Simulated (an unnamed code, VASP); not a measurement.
# HfO2: VASP beside the unnamed code, part 2 of 3

Wanted: the spread between two codes on one cell, functional and k mesh. The cell is generated by rule, not measured, and may not be a known phase. The cell is taken from a series of runs on this material, whose earlier steps may have relaxed, scaled, displaced or heated it; both programs get it as it stands.

VASP 6.6.1 and the unnamed code.

So far: Set-up; VASP: zone-centre phonons, PBEsol.

**2. VASP: zone-centre phonons, PBEsol (continued)**

Level of this step: PBEsol; plane waves and PAW (Hf_pv, O); invented cell (VASP).

Parts of OUTCAR (step 2):

```text
ion  position               nearest neighbor table
   1  0.000  0.000  0.000-   2 2.09   3 2.09   3 2.09   2 2.09   3 2.09   2 2.09
   2  0.333  0.667  0.185-   1 2.09   1 2.09   1 2.09
   3  0.667  0.333  0.815-   1 2.09   1 2.09   1 2.09

  LATTYP: Found a hexagonal cell.
 ALAT       =     3.2190735056
 C/A-ratio  =     1.6213913732

 Subroutine GETGRP returns: Found 12 space group operations
 (whereof 12 operations were pure point group operations)

The static configuration has the point symmetry D_3d.

 Found     43 irreducible k-points:

   k-points           NKPTS =     43   k-points in BZ     NKDIM =     43   number of bands    NBANDS=     17

   dimension x,y,z NGX =    28 NGY =   28 NGZ =   42
   dimension x,y,z NGXF=    56 NGYF=   56 NGZF=   84

   ENCUT  =  600.0 eV  44.10 Ry    6.64 a.u.   6.43  6.43 10.42*2*pi/ulx,y,z

   NELECT =      22.0000    total number of electrons

 k-points in reciprocal lattice and weights: Automatic mesh
   0.00000000  0.00000000  0.00000000       0.003
   0.11111111  0.00000000  0.00000000       0.019
   0.22222222  0.00000000  0.00000000       0.019
   0.33333333  0.00000000  0.00000000       0.019
   0.44444444  0.00000000  0.00000000       0.019
   0.11111111  0.11111111  0.00000000       0.019
   0.22222222  0.11111111  0.00000000       0.037
   0.33333333  0.11111111  0.00000000       0.037
   0.44444444  0.11111111  0.00000000       0.019
[...]
0.33333333  0.22222222  0.50000000       0.037
   0.33333333  0.33333333  0.50000000       0.006

 average (electrostatic) potential at core
       1 -40.3493       2 -73.2150       3 -73.2150

  Total       -0.7541396     -0.7541396     -0.4538843      0.0000000      0.0000000     -0.0000000
  in kB      -25.7959274    -25.7959274    -15.5254644      0.0000000      0.0000000     -0.0000000
  external PRESSURE =     -22.3724397 kB  Pullay stress =       0.0000000 kB

  energy-cutoff  :      600.00
  volume of cell :       46.84
      direct lattice vectors                 reciprocal lattice vectors
     3.219073506  0.000000000  0.000000000     0.310648389  0.179352931  0.000000000
    -1.609536753  2.787799432  0.000000000     0.000000000  0.358705863  0.000000000
     0.000000000  0.000000000  5.219378012     0.000000000  0.000000000  0.191593711

 POSITION                                       TOTAL-FORCE (eV/Angst)
 -----------------------------------------------------------------------------------
      0.00000      0.00000      0.00000         0.000000      0.000000     -0.000000
     -0.00000      1.85853      0.96507         0.000000      0.000000     -0.196253
      1.60954      0.92927      4.25431        -0.000000      0.000000      0.196253
 -----------------------------------------------------------------------------------
    total drift:                                0.000000     -0.000000     -0.000000

 MACROSCOPIC STATIC DIELECTRIC TENSOR (including local field effects in DFT)
 ------------------------------------------------------
           4.351107     0.000000     0.000000
          -0.000000     4.351107     0.000000
           0.000000     0.000000     2.288014
 ------------------------------------------------------

 PIEZOELECTRIC TENSOR (including local field effects)  for field in x, y, z        (C/m^2)
          XX          YY          ZZ          XY          YZ          ZX
  --------------------------------------------------------------------------------
  x     0.00000     0.00000     0.00000     0.00000     0.00000     0.00000
  y     0.00000     0.00000     0.00000     0.00000     0.00000     0.00000
  z     0.00000     0.00000     0.00000     0.00000     0.00000     0.00000

 BORN EFFECTIVE CHARGES (including local field effects) (in |e|, cummulative output)
 ---------------------------------------------------------------------------------
 ion    1
    1     6.07716     0.00000     0.00000
    2     0.00000     6.07716    -0.00000
    3     0.00000     0.00000     2.07117
 ion    2
    1    -3.03858     0.00000     0.00000
    2     0.00000    -3.03858    -0.00000
    3     0.00000     0.00000    -1.03559
 ion    3
    1    -3.03858     0.00000     0.00000
    2     0.00000    -3.03858    -0.00000
    3    -0.00000     0.00000    -1.03559

 Eigenvectors and eigenvalues of the dynamical matrix
 ----------------------------------------------------

   1 f  =   16.445788 THz   103.331934 2PiTHz  548.572443 cm-1    68.014284 meV
             X         Y         Z           dx          dy          dz
      0.000000  0.000000  0.000000    -0.000000    0.000000   -0.000000
     -0.000000  1.858533  0.965072     0.000000   -0.000000   -0.707107
      1.609537  0.929266  4.254306     0.000000   -0.000000    0.707107

   2 f  =   15.575745 THz    97.865292 2PiTHz  519.550930 cm-1    64.416077 meV
             X         Y         Z           dx          dy          dz
      0.000000  0.000000  0.000000    -0.000000    0.000000   -0.000000
     -0.000000  1.858533  0.965072    -0.000305    0.707107    0.000000
      1.609537  0.929266  4.254306     0.000305   -0.707107    0.000000

   3 f  =   15.575745 THz    97.865292 2PiTHz  519.550930 cm-1    64.416077 meV
             X         Y         Z           dx          dy          dz
      0.000000  0.000000  0.000000     0.000000    0.000000    0.000000
     -0.000000  1.858533  0.965072    -0.707107   -0.000305   -0.000000
      1.609537  0.929266  4.254306     0.707107    0.000305    0.000000

   4 f  =   13.822877 THz    86.851696 2PiTHz  461.081536 cm-1    57.166799 meV
             X         Y         Z           dx          dy          dz
      0.000000  0.000000  0.000000    -0.000000   -0.000000   -0.389746
     -0.000000  1.858533  0.965072    -0.000000    0.000000    0.651191
      1.609537  0.929266  4.254306     0.000000    0.000000    0.651191

   5 f  =    8.324928 THz    52.307064 2PiTHz  277.689701 cm-1    34.429119 meV
             X         Y         Z           dx          dy          dz
      0.000000  0.000000  0.000000    -0.000120    0.389903   -0.000000
     -0.000000  1.858533  0.965072     0.000201   -0.651144    0.000000
      1.609537  0.929266  4.254306     0.000201   -0.651144    0.000000

   6 f  =    8.324928 THz    52.307064 2PiTHz  277.689701 cm-1    34.429119 meV
             X         Y         Z           dx          dy          dz
      0.000000  0.000000  0.000000     0.389903    0.000120   -0.000000
     -0.000000  1.858533  0.965072    -0.651144   -0.000201    0.000000
      1.609537  0.929266  4.254306    -0.651144   -0.000201    0.000000

   7 f/i=    0.000026 THz     0.000163 2PiTHz    0.000864 cm-1     0.000107 meV
             X         Y         Z           dx          dy          dz
      0.000000  0.000000  0.000000     0.876236   -0.283173    0.000000
     -0.000000  1.858533  0.965072     0.262343   -0.084782   -0.000000
      1.609537  0.929266  4.254306     0.262343   -0.084782    0.000000

   8 f/i=    0.000026 THz     0.000163 2PiTHz    0.000864 cm-1     0.000107 meV
             X         Y         Z           dx          dy          dz
      0.000000  0.000000  0.000000    -0.283173   -0.876236   -0.000000
     -0.000000  1.858533  0.965072    -0.084782   -0.262343    0.000000
      1.609537  0.929266  4.254306    -0.084782   -0.262343    0.000000

   9 f/i=    0.002395 THz     0.015050 2PiTHz    0.079899 cm-1     0.009906 meV
             X         Y         Z           dx          dy          dz
      0.000000  0.000000  0.000000    -0.000000    0.000000   -0.920922
     -0.000000  1.858533  0.965072    -0.000000   -0.000000   -0.275592
      1.609537  0.929266  4.254306     0.000000    0.000000   -0.275592

 MACROSCOPIC STATIC DIELECTRIC TENSOR IONIC CONTRIBUTION
 ------------------------------------------------------
          18.542518    -0.000000     0.000000
          -0.000000    18.542518     0.000000
           0.000000     0.000000     0.781583
 ------------------------------------------------------

 ELASTIC MODULI CONTR FROM IONIC RELAXATION (kBar)
 Direction    XX          YY          ZZ          XY          YZ          ZX
 --------------------------------------------------------------------------------
 XX        -760.0658   -596.9260   -878.9178      0.0000    274.4067     -0.0000
 YY        -596.9260   -760.0658   -878.9178     -0.0000   -274.4067      0.0000
 ZZ        -878.9178   -878.9178  -1138.5427     -0.0000     -0.0000      0.0000
 XY           0.0000     -0.0000     -0.0000    -81.5699     -0.0000    297.3893
 YZ         274.4067   -274.4067     -0.0000     -0.0000   -923.1225      0.0000
 ZX          -0.0000      0.0000      0.0000    297.3893      0.0000  -1084.2282
 --------------------------------------------------------------------------------

 PIEZOELECTRIC TENSOR IONIC CONTR  for field in x, y, z        (C/m^2)
          XX          YY          ZZ          XY          YZ          ZX
  --------------------------------------------------------------------------------
  x     0.00000    -0.00000     0.00000    -0.00000    -0.00000     0.00000
  y     0.00000    -0.00000    -0.00000     0.00000    -0.00000    -0.00000
  z    -0.00000    -0.00000    -0.00000    -0.00000    -0.00000     0.00000
```

[end of part 2 of 3]

[Lines on the potential files, build, host, timing and source positions are cut from VASP's logs without a mark.]

[Logs are printed without paths, hosts, clocks, repeated set-up lines and the standing remarks that a program may print on its own settings, such as how far it seeks lower states.]

[Hosts, paths, dates, database ids (printed as entryN), source tags and the programs' standing remarks are cut or masked in the printed files.]

[VASP runs that did not converge can be left out without a line of their own.]
